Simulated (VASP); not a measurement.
These are LDA (Ceperley-Alder, Perdew-Zunger), VASP's LDA PAW potentials (set 64) (plane waves; VASP 6.6.1) values and carry that method's errors.

A VASP calculation is set up with these files.

### KPOINTS
```
Automatic mesh
0
Gamma
6 6 4
0 0 0
```

**INCAR**
```
# general
SYSTEM             =ZnS
PREC               =Accurate
ENCUT              =500
LREAL              =.FALSE.
LASPH              =.TRUE.

# electronic loop
EDIFF              =1E-6
NELM               =100
ALGO               =Normal
LMAXMIX            =4

# smearing
ISMEAR             =0
SIGMA              =0.05

# ions
IBRION             =2
NSW                =30
ISIF               =3
EDIFFG             =-0.01

# output
LWAVE              =.FALSE.
LCHARG             =.FALSE.

# other
LATTICE_CONSTRAINTS=.FALSE. .FALSE. .TRUE.
```

File POSCAR:
```
ZnS
1.0
  3.6362068240   0.0000000000   0.0000000000
  0.0000000000   3.6362068240   0.0000000000
  0.0000000000   0.0000000000   5.4880489662
Zn S
2 2
direct
  0.0000000000   0.0000000000   0.0000000000
  0.5000000000   0.5000000000   0.5000000000
  0.5000000000   0.0000000000   0.2500000000
  0.0000000000   0.5000000000   0.7500000000
```

POTCAR, in this order: Zn S (LDA.64 set). Program: vasp_std.

Output

File OSZICAR:
```
       N       E                     dE             d eps       ncg     rms          rms(c)
DAV:   1     0.232117219068E+03    0.23212E+03   -0.17626E+04  1320   0.198E+03
DAV:   2     0.469242264298E+01   -0.22742E+03   -0.22121E+03  1392   0.379E+02
DAV:   3    -0.167444376747E+02   -0.21437E+02   -0.21352E+02  1560   0.119E+02
DAV:   4    -0.172535673312E+02   -0.50913E+00   -0.50847E+00  1530   0.186E+01
DAV:   5    -0.172627416141E+02   -0.91743E-02   -0.91731E-02  1582   0.250E+00    0.118E+01
DAV:   6    -0.163849355511E+02    0.87781E+00   -0.21453E+00  1928   0.467E+01    0.872E+00
DAV:   7    -0.163974459149E+02   -0.12510E-01   -0.20698E+00  1356   0.882E+00    0.350E+00
DAV:   8    -0.163680651913E+02    0.29381E-01   -0.97842E-02  1764   0.344E+00    0.116E+00
DAV:   9    -0.163662778299E+02    0.17874E-02   -0.26581E-02  1812   0.221E+00    0.304E-01
DAV:  10    -0.163663221846E+02   -0.44355E-04   -0.75694E-04  1518   0.377E-01    0.199E-01
DAV:  11    -0.163663405353E+02   -0.18351E-04   -0.10266E-04  1598   0.122E-01    0.749E-02
DAV:  12    -0.163663363086E+02    0.42267E-05   -0.17654E-05  1644   0.392E-02    0.171E-02
DAV:  13    -0.163663364862E+02   -0.17760E-06   -0.56685E-07   756   0.899E-03
   1 F= -.16366336E+02 E0= -.16366336E+02  d E =-.163663E+02
```

File OUTCAR:
```
------------------------ aborting loop because EDIFF is reached ----------------------------------------
  FORCE on cell =-STRESS in cart. coord.  units (eV):
  Direction    XX          YY          ZZ          XY          YZ          ZX
  --------------------------------------------------------------------------------------
  Total        1.5234153      1.5234153      0.0245599      0.0000000      0.0000000     -0.0000000
  in kB       33.6367297     33.6367297      0.5422789      0.0000000      0.0000000     -0.0000000
  external PRESSURE =      22.6052461 kB  Pullay stress =       0.0000000 kB
  volume of cell :       72.56
      direct lattice vectors                 reciprocal lattice vectors
     3.636206824  0.000000000  0.000000000     0.275011859  0.000000000  0.000000000
     0.000000000  3.636206824  0.000000000     0.000000000  0.275011859  0.000000000
     0.000000000  0.000000000  5.488048966     0.000000000  0.000000000  0.182214118
  FREE ENERGIE OF THE ION-ELECTRON SYSTEM (eV)
  ---------------------------------------------------
  free  energy   TOTEN  =       -16.3663364862 eV

  energy  without entropy=      -16.3663364862  energy(sigma->0) =      -16.36633649

 reached required accuracy - stopping structural energy minimisation
```
(Selected blocks of OUTCAR.)

The compound is ZnS in the zinc blende structure. This cell is a film held at an in-plane strain of -3 % and -3 %.
